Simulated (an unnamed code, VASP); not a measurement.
# GeSe2: VASP beside the unnamed code, part 2 of 2

Aim: how closely do two programs agree when they are given the same cell, functional and k mesh? The cell is taken from a series of runs on this material, whose earlier steps may have relaxed, scaled, displaced or heated it; both programs get it as it stands.

VASP 6.6.1 and the unnamed code.

So far: The starting structure; VASP: zone-centre phonons, PBE.

**3. The unnamed code: zone-centre phonons, PBE**

Level of this step: the unnamed code beside VASP: Kohn-Sham DFT, plane waves, PBE (unnamed code).

The unnamed code runs on its PAW soft_1 files.

The same cell, functional, mesh and smearing now go to the unnamed code, which takes its cutoff from its data sets.

input.yaml reads:

```yaml
crystal:
  lattice:
    - [3.4281089122, 0.0, 0.0]
    - [-1.7140544561, 3.0606488711, 0.0]
    - [0.0, 0.0, 30.46]
  atoms:
    - { symbol: Ge, position: [0.3343111568, 0.6686223135, 0.3282994091] }
    - { symbol: Se, position: [0.6661777549, 0.3323555099, 0.3840947578] }
    - { symbol: Se, position: [0.6661777549, 0.3323555099, 0.2725040604] }
  periodic: [true, true, false]
kpoints:
  mp_grid: { grid: [15, 15, 1] }
hamiltonian:
  xc: pbe
  pseudopotentials: { kind: paw, paw: { folder: soft_1 } }
scf:
  occupations: { method: methfessel_paxton, width: 0.2 }
output:
  eigenvalues: true
phonons:
  method: dfpt
```

Started as:

```sh
$ dft run input.yaml --threads 4 --pin off --max-ram 16384MiB --backend cpu --events-out ev --progress --plain --runs-dir out
```

Numbers of over 12 decimals in the logs are rounded to 6 here.

What it wrote:

```text
Warning: crystal.symmetry: narrowed to the stabiliser of the run's FFT grids — unitary ops 4 → 2. A phonons.method: dfpt run fills in the rows of the dynamical matrix that it does not solve by its symmetry operations, which is exact only for operations that map its FFT grids onto themselves: filled in by any other, the frequencies could depend on the order in which like atoms are typed, or, by more than the grids' own error, on where the crystal sits among the grids' points. Excluded: 2 operations. The run can therefore solve more perturbations, solve them on more k-points, or both, and cost more. [rest of the remark cut]
Engine: dft, aarch64-unknown-linux-gnu
Pseudopotentials: kind: paw
Pseudopotential: Ge, paw, valence charge 14, recommended cutoff 420 eV (normal), soft_1/Ge.paw
Pseudopotential: Se, paw, valence charge 16, recommended cutoff 420 eV (normal), soft_1/Se.paw
Functional definition: PBE
  parameter kappa = 0.804
  parameter beta = 0.066725
  exchange = pbe_x(kappa = kappa, mu = beta*pi^2/3)
  correlation = pbe_c(beta = beta)
Crystal: 3 atoms, lattice volume = 319.594 Å³
Basis set: ecut = 420 eV, 6187 PW (Γ), exchange–correlation on 48×48×432 points (8 copies of the dense FFT grid, shifted against one another)
Bands: 28, of which v1, the nominal top of the filled ones, is band 23 counted from 1 (22 counted from 0)
Symmetry: 4 space group operations
k-points: 64 of 225 (irreducible under 2 space group operations, time reversal used)
Non-local potential: Ge, projectors of the file, l = 0: 2, l = 1: 2, l = 2: 3, l = 3: 1
Non-local potential: Se, projectors of the file, l = 0: 2, l = 1: 2, l = 2: 3, l = 3: 1
PAW form: soft (Blöchl's): semilocal exchange-correlation on the pseudo side does not see the compensation charge
PAW one-centre angular grid: Ge, 590 points (default); XC on 64 Gauss nodes
PAW one-centre angular grid: Se, 590 points (default); XC on 64 Gauss nodes
Initial density: superposition of atomic densities (neutral atoms: chi_scale 0, normalization atom)
Initial wavefunctions: pseudopotential atomic-orbital guess
Functional: x = pbe(κ = 0.804, μ = 0.219515), c = pbe(β = 0.066725)
iter 1 solved again at ethr=1.13e-3 eV; its pass at ethr=3.10e-3 eV (dr2=5.20e-1 eV) is discarded
SCF iter   1: F=—  HF=-15232.778380 eV  |F-HF|=—  |Δ(HF+E_count)|=         —  Δρ=1.27e-2  dr2=5.23e-1  ethr=1.13e-3  ⟨swp⟩=1.8  Hψ=12836  notcnv=0
preconditioner: auto → LDOS  [metal: Δε(μ)=0.083 eV  Ē_g=9.832 eV  σ=0.200 eV  W_gap=0.34  n_scr=18 (ndim 8)  ℏωp=8.3 eV  f_vac=0.761  D(μ)=1.38/eV (n_scr^D=8)  β→1.0]
SCF iter   2: F=—  HF=-15232.674703 eV  |F-HF|=—  |Δ(HF+E_count)|=   1.04e-1  S|Δr|=    0.00e0  Δρ=4.00e-3  dr2=6.77e-2  ethr=1.13e-3  ⟨swp⟩=4.0  Hψ=3676  notcnv=0
SCF iter   3: F=—  HF=-15232.661492 eV  |F-HF|=—  |Δ(HF+E_count)|=   1.32e-2  S|Δr|=    0.00e0  Δρ=1.50e-3  dr2=1.20e-2  ethr=1.47e-4  ⟨swp⟩=2.9  Hψ=4155  notcnv=0  defer=19
SCF iter   4: F=—  HF=-15232.655162 eV  |F-HF|=—  |Δ(HF+E_count)|=   6.33e-3  S|Δr|=    0.00e0  Δρ=5.35e-4  dr2=1.41e-3  ethr=2.60e-5  ⟨swp⟩=2.6  Hψ=2825  notcnv=0  defer=19
SCF iter   5: F=—  HF=-15232.654740 eV  |F-HF|=—  |Δ(HF+E_count)|=   4.22e-4  S|Δr|=    0.00e0  Δρ=1.17e-4  dr2=7.21e-5  ethr=3.06e-6  ⟨swp⟩=3.5  Hψ=3877  notcnv=0  defer=19
SCF iter   6: F=—  HF=-15232.654716 eV  |F-HF|=—  |Δ(HF+E_count)|=   2.39e-5  S|Δr|=    0.00e0  Δρ=3.26e-5  dr2=4.50e-6  ethr=1.57e-7  ⟨swp⟩=2.8  Hψ=2974  notcnv=0  defer=19
SCF iter   7: F=—  HF=-15232.654753 eV  |F-HF|=—  |Δ(HF+E_count)|=   3.73e-5  S|Δr|=    0.00e0  Δρ=6.72e-6  dr2=1.88e-7  ethr=9.78e-9  ⟨swp⟩=3.1  Hψ=3265  notcnv=0  defer=19
SCF iter   8: F=—  HF=-15232.654754 eV  |F-HF|=—  |Δ(HF+E_count)|=   3.25e-7  S|Δr|=    0.00e0  Δρ=1.72e-6  dr2=1.91e-8  ethr=4.08e-10  ⟨swp⟩=3.7  Hψ=4008  notcnv=0  defer=19
SCF iter   9: F=—  HF=-15232.654754 eV  |F-HF|=—  |Δ(HF+E_count)|=   1.16e-8  S|Δr|=    0.00e0  Δρ=5.76e-7  dr2=1.39e-9  ethr=4.14e-11  ⟨swp⟩=2.6  Hψ=3468  notcnv=0  defer=19
SCF iter  10: F=—  HF=-15232.654754 eV  |F-HF|=—  |Δ(HF+E_count)|=   7.41e-9  S|Δr|=    0.00e0  Δρ=1.38e-7  dr2=6.17e-11  ethr=3.03e-12  ⟨swp⟩=3.0  Hψ=3865  notcnv=0  defer=19
SCF iter  11: F=-15232.654754 eV  HF=-15232.654754 eV  |F-HF|=2.16e-10  |Δ(HF+E_count)|=   2.46e-9  S|Δr|=    0.00e0  Δρ=3.05e-8  dr2=3.31e-12  ethr=1.00e-12  ⟨swp⟩=15.1  Hψ=12422  notcnv=0
SCF 1 converged in 11 iterations: F = -15232.654754 eV  dr2 = 3.31e-12
  greatest PAW one-centre occupation: 1.000 electrons in one spin orbital (limit 2), on the Se atom at site 1 (counted from 0), in its partial waves of l = 2
DFPT response loops at Γ: preconditioner auto → none (partly filled bands, converged f_vac=0.764); β = 0.50; Broyden in place of MSR1
SCF converged after 11 iterations
Stability not checked: this state was not tested for a lower state beside it, because cold or Methfessel-Paxton smearing, or corrected tetrahedra, fill the levels in a way that the test cannot read (fill_not_monotonic; see scf.lower_state_search)
Free energy (F): -15232.654754 eV
Harris-Foulkes:  -15232.654754 eV  (|F-HF|=2.16e-10)
Internal energy: -15232.657895 eV  (E = F + TS)
E sigma→0 (E₀):  -15232.655539 eV
Entropy (-TS):   0.003141 eV (1.047 meV/atom)
Fermi energy:    -5.499686 eV
--- Per-component energies (eV) ---
  E_band       = -1541.299401
  E_kinetic    = 312.326661
  E_local      = -114809.383282  (includes V_loc(G=0)·N_el)
  E_nonlocal   = -490.550932
  E_hartree    = 57179.281497
  E_xc         = -240.606153
  E_vxc        = -244.160789  (∫ρ·V_xc dr)
  E_paw        = -6273.611377  (= ΣΔE_a)
  E_vpaw       = -668.093132  (= ΣTr[D̂ρ^β])
  E_aug_tail   = -0.000742  (compensation charges beyond the density's cutoff)
  E_ewald      = 49089.886433
  E_smearing   = 0.003141  (= −TS)
  E_closure    = -0.000000  (closes the sum)
  Σ components = -15232.654754   (vs F -15232.654754, Δ=0.00e0)
--- Band table (eV; the first three rows and the last of 64) ---
  k-point 0: bands = [... 19 lower, -5.9110, -5.6634, -4.9263, -4.7164, -4.7094, -1.4832 (-1.4832°), -1.2338 (-1.2338°), -1.1948, ... 1 higher]
  k-point 1: bands = [... 19 lower, -6.5754, -5.7762, -5.3201, -4.7736, -4.2791, -1.6627 (-1.6627°), -1.0849 (-1.0849°), -0.9655, ... 1 higher]
  k-point 2: bands = [... 19 lower, -7.6532, -6.1626, -6.0623, -4.9282, -3.9350, -1.9902, -0.8326 (-0.8326°), -0.5049, ... 1 higher]
  k-point 63: bands = [... 19 lower, -9.6212, -9.2099, -7.2212, -6.2488, -5.0487, -2.6004, -0.7709, -0.3578, ... 1 higher]
  ° read free of the cell's end (the report's vacuum.weakly_bound_levels)
--- Phonons (Γ-DFPT): 9 representative perturbations + reference, on 64 of 225 k-points (Σ response iterations 33) ---
  ASR residual: 6.600e-5 → 0.000e0 eV/Å²; symmetrization residual: 1.756e-5 eV/Å²
  The last average, over the group as it would stand without the narrowing to the FFT grids, took up to 5.751e-5 eV/Å² of the zone centre's force constants
  ASR residual per site (eV/Å²): 2.42e-5 6.60e-5 5.22e-5
  Γ frequencies (cm⁻¹): -76.44 -72.03 0.00 0.00 0.00 132.44 140.01 164.34 171.64
  non-analytic LO–TO correction: not included (Born effective charges unavailable; polar crystals: no LO–TO splitting at Γ)
```

Wall time 2.5 min (4 threads of Arm Neoverse V1, shared host); peak memory 2.1 GiB.

In the SCF lines HF is the Harris–Foulkes energy and dr2 the Hartree energy of the density residual, in eV; the loop may stop once dr2 is under the threshold and the program's other checks hold. Hψ counts applications of the Hamiltonian.

**4. Differences**

Known differences besides the potentials themselves: the unnamed code cuts the interaction across the vacuum, VASP repeats the sheet without a dipole correction; the data sets hold 46 valence electrons in the unnamed code (on its PAW soft_1 files) and 26 in VASP; the cutoff is 420 eV in the unnamed code and 500 eV in VASP. Total energies have different zeros and are not compared.

The two programs side by side:

| quantity | unnamed code | VASP | difference |
| --- | --- | --- | --- |
| optical mode 1 (imaginary, printed as negative) (cm⁻¹) | -76.4 | -76.6 | +0.1 |
| optical mode 2 (imaginary, printed as negative) (cm⁻¹) | -72.0 | -71.9 | -0.1 |
| optical mode 3 (cm⁻¹) | 132.4 | 131.3 | +0.85 % |
| optical mode 4 (cm⁻¹) | 140.0 | 140.4 | -0.24 % |
| optical mode 5 (cm⁻¹) | 164.3 | 164.3 | +0.02 % |
| optical mode 6 (cm⁻¹) | 171.6 | 172.3 | -0.39 % |

Modes are paired by rising frequency, not by their patterns, so a pair may set unlike modes beside each other; they are those without the splitting of longitudinal modes. Where the cell holds vacuum, a pressure given here is an average over it and none of the material.

**5. Summary of results**

| Item | Value |
| --- | --- |
| r.m.s. difference of the optical zone-centre modes, each program's sorted by frequency (zone-centre phonons, PBE) | 0.55 cm⁻¹ |
| difference in optical mode 3 (zone-centre phonons, PBE) | +0.9 % |

In words: The r.m.s. difference of the optical zone-centre modes, each program's sorted by frequency is 0.55 cm⁻¹ (zone-centre phonons, PBE). The data sets hold unlike numbers of valence electrons (46 in the unnamed code and 26 in VASP), so part of the differences may come from the potentials. Among the rows given in per cent, the largest difference of the zone-centre phonons, PBE pair is in optical mode 3, +0.9 %. How closely two codes agree says nothing of how well the functional describes the real material.

[Lines on the potential files, build, host, timing and source positions are cut from VASP's logs without a mark.]

[Logs are printed without paths, hosts, clocks, repeated set-up lines and the standing remarks that a program may print on its own settings, such as how far it seeks lower states.]

[Hosts, paths, dates, database ids (printed as entryN), source tags and the programs' standing remarks are cut or masked in the printed files.]

[VASP runs that did not converge can be left out without a line of their own.]
